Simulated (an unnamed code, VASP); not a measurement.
# Cross-check of Ni4F (F/Ni(100)) between VASP and the unnamed code, part 2 of 2

Wanted: the spread between two codes on one cell, functional and k mesh. Of the first pair: The structure shown is the start of the unnamed-code relaxation below; VASP solves that cell, so the two are compared at the walk's first step.

VASP 6.6.1 and the unnamed code.

So far: The starting structure; the unnamed code: relaxation, PBE.

## 3. VASP: single point, PBE, start cell, pair 1

Level of this step: PBE, spin-polarised from a ferromagnetic start; plane waves and PAW (Ni, F) (VASP).

The same cell, functional, mesh and smearing now go to VASP, with its own data sets.

Lines of VASP's logs that name or quote its potential files are left out.

INCAR

```
SYSTEM = Ni4F
PREC = Accurate
ENCUT = 520
EDIFF = 1E-06
NELM = 200
ISMEAR = -1
SIGMA = 0.1
LREAL = .FALSE.
ALGO = Normal
GGA = PE
NBANDS = 34
ISPIN = 2
MAGMOM = 0.77 0.67 0.77 1.13 0.12
LASPH = .TRUE.
LMAXMIX = 4
LORBIT = 11
LWAVE = .FALSE.
LCHARG = .FALSE.
ISIF = 2
LDIPOL = .TRUE.
IDIPOL = 3
DIPOL = 0.5 0.5 0.516
LVHAR = .TRUE.
GGA_COMPAT = .FALSE.
NELMDL = -8
KPAR = 2
```

POSCAR

```
Ni4F
1.0
    2.4890158698      0.0000000000      0.0000000000
    0.0000000000      2.4890158698      0.0000000000
    0.0000000000      0.0000000000     23.8504504365
Ni F
4 1
Direct
    0.5000000262      0.5000000262      0.3773513638
    0.0000000262      0.0000000262      0.4511445194
    0.5000000262      0.5000000262      0.5258663367
    0.0000000262      0.0000000262      0.5968701530
    0.5000000262      0.5000000262      0.6226486179
```

KPOINTS

```
Automatic mesh
0
Gamma
12 12 1
0 0 0
```

PAW data sets: Ni and F (PBE family, release 64).

Started as:

```sh
mpirun -np 2 vasp_std
```

Numbers of over 12 decimals in the logs are rounded to 6 here.

Output:

```text
[banner, memory and clock lines left out]
running    2 mpi-ranks, on    1 nodes
 distrk:  each k-point on    1 cores,    2 groups
 distr:  one band on    1 cores,    1 groups

 POSCAR found type information on POSCAR NiF
 POSCAR found :  2 types and       5 ions
 LDA part: xc-table for (Slater+PW92), standard interpolation
 POSCAR, INCAR and KPOINTS ok, starting setup
 FFT: planning ... GRIDC
 FFT: planning ... GRID_SOFT
 FFT: planning ... GRID
 WAVECAR not read
 entering main loop
       N       E                     dE             d eps       ncg     rms          rms(c)
DAV:   1     0.404930330535E+03    0.40493E+03   -0.20994E+04  3808   0.144E+03
DAV:   2     0.278721160763E+02   -0.37706E+03   -0.34728E+03  3978   0.335E+02
DAV:   3    -0.244403346479E+02   -0.52312E+02   -0.49719E+02  4368   0.147E+02
DAV:   4    -0.263011719114E+02   -0.18608E+01   -0.18416E+01  4312   0.292E+01
DAV:   5    -0.263336910733E+02   -0.32519E-01   -0.32514E-01  4526   0.334E+00
DAV:   6    -0.263353385441E+02   -0.16475E-02   -0.16475E-02  4848   0.670E-01
DAV:   7    -0.263354178769E+02   -0.79333E-04   -0.79333E-04  5212   0.124E-01
DAV:   8    -0.263354201453E+02   -0.22683E-05   -0.22684E-05  3790   0.175E-02    0.238E+01
DAV:   9    -0.324239249944E+02   -0.60885E+01   -0.81396E+01  5088   0.156E+02    0.400E+01
DAV:  10    -0.269951099723E+02    0.54288E+01   -0.35850E+01  4618   0.885E+01    0.347E+01
DAV:  11    -0.310183070779E+02   -0.40232E+01   -0.72436E+01  4776   0.101E+02    0.357E+01
DAV:  12    -0.336722510486E+02   -0.26539E+01   -0.83033E+01  5008   0.946E+01    0.348E+01
DAV:  13    -0.239566628120E+02    0.97156E+01   -0.89406E+00  4582   0.552E+01    0.190E+01
DAV:  14    -0.227588427219E+02    0.11978E+01   -0.12940E+01  4246   0.472E+01    0.148E+01
[...]
DAV:  51    -0.224935688175E+02   -0.59370E-04   -0.25719E-06  3278   0.242E-02    0.270E-02
DAV:  52    -0.224935940615E+02   -0.25244E-04   -0.36036E-06  3098   0.284E-02    0.159E-02
DAV:  53    -0.224936090789E+02   -0.15017E-04   -0.13719E-06  2912   0.103E-02    0.123E-02
DAV:  54    -0.224936145698E+02   -0.54910E-05   -0.20232E-06  2862   0.185E-02    0.128E-02
DAV:  55    -0.224936161140E+02   -0.15442E-05   -0.50934E-07  2820   0.661E-03    0.898E-03
DAV:  56    -0.224936175643E+02   -0.14502E-05   -0.90797E-08  2742   0.414E-03    0.735E-03
DAV:  57    -0.224936187223E+02   -0.11580E-05   -0.17836E-07  2756   0.468E-03    0.407E-03
DAV:  58    -0.224936182856E+02    0.43672E-06   -0.10006E-07  2748   0.318E-03
   1 F= -.22493618E+02 E0= -.22383586E+02  d E =-.220064E+00  mag=     3.1618
```

Hardware: 2 MPI ranks of Intel Xeon 6975P-C (Granite Rapids), shared host.

Parts of OUTCAR (step 3):

```text
ion  position               nearest neighbor table
   1  0.500  0.500  0.377-   2 2.49   2 2.49   2 2.49   2 2.49
   2  0.000  0.000  0.451-   1 2.49   1 2.49   1 2.49   1 2.49   3 2.50   3 2.50   3 2.50   3 2.50

  LATTYP: Found a simple tetragonal cell.
 ALAT       =     2.4890158698
 C/A-ratio  =     9.5822813851

 Subroutine GETGRP returns: Found  8 space group operations
 (whereof  8 operations were pure point group operations)

The static configuration has the point symmetry C_4v.

 Found     28 irreducible k-points:

   k-points           NKPTS =     28   k-points in BZ     NKDIM =     28   number of bands    NBANDS=     34

   dimension x,y,z NGX =    20 NGY =   20 NGZ =  180
   dimension x,y,z NGXF=    40 NGYF=   40 NGZF=  360

   ENCUT  =  520.0 eV  38.22 Ry    6.18 a.u.   4.63  4.63 44.35*2*pi/ulx,y,z

   NELECT =      47.0000    total number of electrons

 k-points in reciprocal lattice and weights: Automatic mesh
   0.00000000  0.00000000  0.00000000       0.007
   0.08333333  0.00000000  0.00000000       0.028
   0.16666667  0.00000000  0.00000000       0.028
   0.25000000  0.00000000  0.00000000       0.028
   0.33333333  0.00000000  0.00000000       0.028
   0.41666667  0.00000000  0.00000000       0.028
   0.50000000  0.00000000  0.00000000       0.014
   0.08333333  0.08333333  0.00000000       0.028
   0.16666667  0.08333333  0.00000000       0.056
[...]
0.50000000  0.41666667  0.00000000       0.028
   0.50000000  0.50000000  0.00000000       0.007

 dipolmoment           0.000000      0.000000     -0.044149 electrons x Angstroem

 average (electrostatic) potential at core
       1 -90.6938       2 -90.9952       3 -90.9999       4 -91.5140       5 -82.5984

 E-fermi :   0.3583

 spin component 1
 k-point     1 :       0.0000    0.0000    0.0000
  band No.  band energies     occupation
    ...
     23      -0.4716      0.99975
     24      -0.3478      0.99914
     25      -0.2362      0.99739
     26      -0.2057      0.99646
     27      -0.2057      0.99646
     28       1.5121      0.00001
     29       3.2505      0.00000
     30       4.4243      0.00000
     31       5.1269      0.00000
     32       5.7124      0.00000
    ...

 k-point     2 :       0.0833    0.0000    0.0000
  band No.  band energies     occupation
    ...
     23      -0.4638      0.99973
     24      -0.4417      0.99966
     25      -0.2769      0.99826
     26      -0.1981      0.99618
     27      -0.0079      0.97497
     28       1.9276      0.00000
     29       3.4343      0.00000
     30       4.5988      0.00000
     31       5.3012      0.00000
     32       5.9024      0.00000
    ...

 k-point     3 :       0.1667    0.0000    0.0000
  band No.  band energies     occupation
    ...
     22      -0.7454      0.99998
     23      -0.6973      0.99997
     24      -0.4970      0.99981
     25      -0.2795      0.99830
     26      -0.2289      0.99719
     27       0.6308      0.06149
     28       2.8264      0.00000
     29       3.9656      0.00000
     30       5.1127      0.00000
     31       5.8155      0.00000
    ...

 k-point     4 :       0.2500    0.0000    0.0000
  band No.  band energies     occupation
    ...
     22      -0.8190      0.99999
     23      -0.5566      0.99989
     24      -0.4924      0.99980
     25      -0.3739      0.99934
     26      -0.2243      0.99706
     27       1.4287      0.00002
     28       3.9264      0.00000
     29       4.8128      0.00000
     30       5.9483      0.00000
     31       6.6417      0.00000
    ...

 k-point     5 :       0.3333    0.0000    0.0000
  band No.  band energies     occupation
    ...
     22      -0.5601      0.99990
     23      -0.4748      0.99976
     24      -0.3603      0.99924
     25      -0.2815      0.99834
     26      -0.2465      0.99764
     27       2.2874      0.00000
     28       5.0213      0.00000
     29       5.7533      0.00000
     30       6.2140      0.00000
     31       7.1385      0.00000
    ...

 k-point     6 :       0.4167    0.0000    0.0000
  band No.  band energies     occupation
    ...
     22      -0.5300      0.99986
     23      -0.3228      0.99890
     24      -0.2537      0.99781
     25       0.1043      0.92692
     26       0.2083      0.81754
     27       2.4958      0.00000
     28       4.5734      0.00000
     29       5.2593      0.00000
     30       7.1670      0.00000
     31       7.6139      0.00000
    ...

  Total       10.9128491     10.9128491      6.3392658      0.0000000      0.0000000      0.0000000
  in kB      118.3305318    118.3305318     68.7381165      0.0000000      0.0000000      0.0000000
  external PRESSURE =     101.7997267 kB  Pullay stress =       0.0000000 kB

  energy-cutoff  :      520.00
  volume of cell :      147.76
      direct lattice vectors                 reciprocal lattice vectors
     2.489015870  0.000000000  0.000000000     0.401765217  0.000000000  0.000000000
     0.000000000  2.489015870  0.000000000     0.000000000  0.401765217  0.000000000
     0.000000000  0.000000000 23.850450437     0.000000000  0.000000000  0.041927929

 POSITION                                       TOTAL-FORCE (eV/Angst)
 -----------------------------------------------------------------------------------
      1.24451      1.24451      9.00000         0.000000      0.000000      0.305784
      0.00000      0.00000     10.76000         0.000000      0.000000     -0.237406
      1.24451      1.24451     12.54215         0.000000      0.000000     -2.134737
      0.00000      0.00000     14.23562         0.000000      0.000000     -3.719916
      1.24451      1.24451     14.85045         0.000000      0.000000      5.786274
 -----------------------------------------------------------------------------------
    total drift:                               -0.000098     -0.000098      0.001733

  FREE ENERGIE OF THE ION-ELECTRON SYSTEM (eV)
  ---------------------------------------------------
  free  energy   TOTEN  =       -22.4936182856 eV

  energy  without entropy=      -22.2735538236  energy(sigma->0) =      -22.38358605

 vacuum level on the upper side and lower side of the slab         3.977         5.267

 total charge
# of ion       s       p       d       tot
------------------------------------------
    1        0.470   0.335   8.314   9.120
    2        0.489   0.486   8.311   9.286
    3        0.500   0.502   8.370   9.372
    4        0.440   0.603   8.565   9.608
    5        1.752   4.432   0.000   6.183
--------------------------------------------------
tot          3.652   6.358  33.559  43.569

 magnetization (x)
# of ion       s       p       d       tot
------------------------------------------
    1       -0.002  -0.016   0.759   0.742
    2       -0.007  -0.023   0.682   0.652
    3       -0.004  -0.023   0.703   0.675
    4       -0.002  -0.005   1.007   1.000
    5        0.010   0.106   0.000   0.116
--------------------------------------------------
tot         -0.005   0.039   3.150   3.185

[... 6 further parts left out ...]
```

## 4. Side by side

Known differences besides the potentials themselves: VASP starts from the moments at which the unnamed code ended; the data sets hold 79 valence electrons in the unnamed code (on its default PAW (the set named soft_2) files) and 47 in VASP; the cutoff is 420 eV in the unnamed code and 520 eV in VASP. Total energies have different zeros and are not compared.

Forces (eV/Å; atoms numbered as in POSCAR):

| atom | unnamed code x, y, z | VASP x, y, z |
| --- | --- | --- |
| Ni1 | 0.000, 0.000, 0.318 | 0.000, 0.000, 0.306 |
| Ni2 | 0.000, 0.000, -0.250 | 0.000, 0.000, -0.237 |
| Ni3 | 0.000, 0.000, -2.139 | 0.000, 0.000, -2.135 |
| Ni4 | 0.000, 0.000, -3.681 | 0.000, 0.000, -3.720 |
| F5 | 0.000, 0.000, 5.753 | 0.000, 0.000, 5.786 |

The forces differ by 14 meV/Å r.m.s., which is 0.8 % of the r.m.s. force of 1.862 eV/Å (both taken over all components). Moments aren't recorded for both runs of this pair, so they may hold unlike magnetic states. Where the cell holds vacuum, a pressure given here is an average over it and none of the material.

## 5. The unnamed code: relaxation, PBE

This run makes the geometry at which the two programs are then compared.

The structure compared here is the end of the unnamed-code relaxation.

This is the run of step 2 again, met here at its other cell.

## 6. VASP: single point, PBE, relaxed atoms in a fixed cell, pair 2

The same cell, functional, mesh and smearing now go to VASP, with its own data sets.

Changes to INCAR since step 3:

```diff
@@ -21,3 +21,3 @@
 IDIPOL = 3
-DIPOL = 0.5 0.5 0.516
+DIPOL = 0.5 0.5 0.522
 LVHAR = .TRUE.
```

POSCAR

```
Ni4F
1.0
    2.4890158698      0.0000000000      0.0000000000
    0.0000000000      2.4890158698      0.0000000000
    0.0000000000      0.0000000000     23.8504504365
Ni F
4 1
Direct
    0.5000000000      0.5000000000      0.3773513638
    0.0000000000      0.0000000000      0.4511445194
    0.5000000000      0.5000000000      0.5256411291
    0.0000000000      0.0000000000      0.5998612773
    0.5000000000      0.5000000000      0.6506734044
```

KPOINTS is that of step 3.

Started as:

```sh
mpirun -np 2 vasp_std
```

Output:

```text
[... set-up lines as in an earlier step ...]
 entering main loop
       N       E                     dE             d eps       ncg     rms          rms(c)
DAV:   1     0.390963570694E+03    0.39096E+03   -0.20903E+04  3808   0.143E+03
DAV:   2     0.246356562686E+02   -0.36633E+03   -0.33844E+03  3972   0.331E+02
DAV:   3    -0.270693430595E+02   -0.51705E+02   -0.48227E+02  4612   0.142E+02
DAV:   4    -0.291636209012E+02   -0.20943E+01   -0.20815E+01  4400   0.292E+01
[...]
DAV:  45    -0.243661278899E+02   -0.17597E-05   -0.31293E-08  2582   0.141E-03    0.150E-03
DAV:  46    -0.243661294767E+02   -0.15868E-05   -0.46680E-08  2618   0.167E-03    0.481E-04
DAV:  47    -0.243661298700E+02   -0.39334E-06   -0.16504E-08  2642   0.974E-04
   1 F= -.24366130E+02 E0= -.24234557E+02  d E =-.263147E+00  mag=     3.2646
```

OUTCAR, selected parts (step 6):

```text
  Total        0.7097659      0.7097659     -0.6409636      0.0000000      0.0000000      0.0000000
  in kB        7.6961550      7.6961550     -6.9501154      0.0000000      0.0000000      0.0000000
  external PRESSURE =       2.8140649 kB  Pullay stress =       0.0000000 kB

 POSITION                                       TOTAL-FORCE (eV/Angst)
 -----------------------------------------------------------------------------------
      1.24451      1.24451      9.00000         0.000000      0.000000      0.318383
      0.00000      0.00000     10.76000        -0.000000      0.000000     -0.312333
      1.24451      1.24451     12.53678        -0.000000     -0.000000     -0.013200
      0.00000      0.00000     14.30696        -0.000000      0.000000      0.033568
      1.24451      1.24451     15.51885        -0.000000      0.000000     -0.026418
 -----------------------------------------------------------------------------------
    total drift:                               -0.000000     -0.000000      0.002462

  FREE ENERGIE OF THE ION-ELECTRON SYSTEM (eV)
  ---------------------------------------------------
  free  energy   TOTEN  =       -24.3661298700 eV

  energy  without entropy=      -24.1029832492  energy(sigma->0) =      -24.23455656

 magnetization (x)
# of ion       s       p       d       tot
------------------------------------------
    1       -0.002  -0.017   0.751   0.732
    2       -0.008  -0.025   0.661   0.628
    3       -0.007  -0.032   0.762   0.724
    4       -0.004  -0.015   1.124   1.105
    5        0.002   0.117   0.000   0.119
--------------------------------------------------
tot         -0.018   0.028   3.298   3.308

[... 2 parts as in an earlier step ...]

[... 1 further part left out ...]
[key lines of the parts left out:]
E-fermi :  -1.2663
```

## 7. Comparison

What differs besides the data sets and the points named for the pairs above, as far as they apply: the data sets hold 79 valence electrons in the unnamed code (on its default PAW (the set named soft_2) files) and 47 in VASP; site moments are counted in spheres of each program's own size. Total energies have different zeros and are not compared.

Both answers:

| quantity | unnamed code | VASP | difference |
| --- | --- | --- | --- |
| total moment (μB) | 3.32 | 3.26 | +0.05 |
| moment on Ni4 (μB) | 1.13 | 1.10 | +0.03 |
| moment on Ni1 (μB) | 0.77 | 0.73 | +0.03 |
| moment on Ni3 (μB) | 0.77 | 0.72 | +0.05 |
| moment on Ni2 (μB) | 0.67 | 0.63 | +0.04 |
| moment on F5 (μB) | 0.12 | 0.12 | 0.00 |
| work function, lower of the two faces (eV) | 4.91 | 4.90 | +0.01 |
| work function, higher of the two faces (eV) | 7.66 | 7.76 | -0.10 |

Forces (eV/Å; atoms numbered as in POSCAR):

| atom | unnamed code x, y, z | VASP x, y, z |
| --- | --- | --- |
| Ni1 | 0.000, 0.000, 0.329 | 0.000, 0.000, 0.318 |
| Ni2 | 0.000, 0.000, -0.324 | 0.000, 0.000, -0.312 |
| Ni3 | 0.000, 0.000, -0.002 | 0.000, 0.000, -0.013 |
| Ni4 | 0.000, 0.000, -0.011 | 0.000, 0.000, 0.034 |
| F5 | 0.000, 0.000, 0.008 | 0.000, 0.000, -0.026 |

The forces differ by 15 meV/Å r.m.s., which is 13.3 % of the r.m.s. force of 0.116 eV/Å (both taken over all components). Where the cell holds vacuum, a pressure given here is an average over it and none of the material.

## 8. Other set-ups

Further runs change the set-up of one program: the unnamed code's method, potentials or start, or VASP's data sets, cutoff or form of LDA. The table gives the unnamed code less VASP for each quantity, since a change that brings one quantity closer may part another.

| run | r.m.s. force difference (meV/Å) | total moment (μB) | work function, lower of the two faces (eV) | work function, higher of the two faces (eV) |
| --- | --- | --- | --- | --- |
| as above | 15 | 0.052 | 0.014 | -0.10 |
| VASP with the data sets Ni_sv_GW and F | 32 | 1.6 | 0.0091 | -0.20 |

## 9. What came out

```
r.m.s. force difference (single point, PBE, start cell, pair 1)                    : 0.75 % of the r.m.s. force
r.m.s. force difference (single point, PBE, relaxed atoms in a fixed cell, pair 2) : 15 meV/Å
```

**Reading.** The r.m.s. force difference is 15 meV/Å (single point, PBE, relaxed atoms in a fixed cell, pair 2), beyond the 12 meV/Å picked in this series as the mark of a large difference. The data sets hold unlike numbers of valence electrons (79 in the unnamed code and 47 in VASP), so part of the differences may come from the potentials. Single point, PBE, relaxed atoms in a fixed cell, pair 2, VASP with the data sets Ni_sv_GW and F: r.m.s. force difference goes from 15 to 32 meV/Å; the difference in total moment goes from 0.052 to 1.6 μB; the difference in work function, lower of the two faces goes from 0.014 to 0.0091 eV; the difference in work function, higher of the two faces goes from -0.10 to -0.20 eV. How closely two codes agree says nothing of how well the functional describes the real material.

[Lines on the potential files, build, host, timing and source positions are cut from VASP's logs without a mark.]

[Logs are printed without paths, hosts, clocks, repeated set-up lines and the standing remarks that a program may print on its own settings, such as how far it seeks lower states.]

[Hosts, paths, dates, database ids (printed as entryN), source tags and the programs' standing remarks are cut or masked in the printed files.]

[VASP runs that did not converge can be left out without a line of their own.]
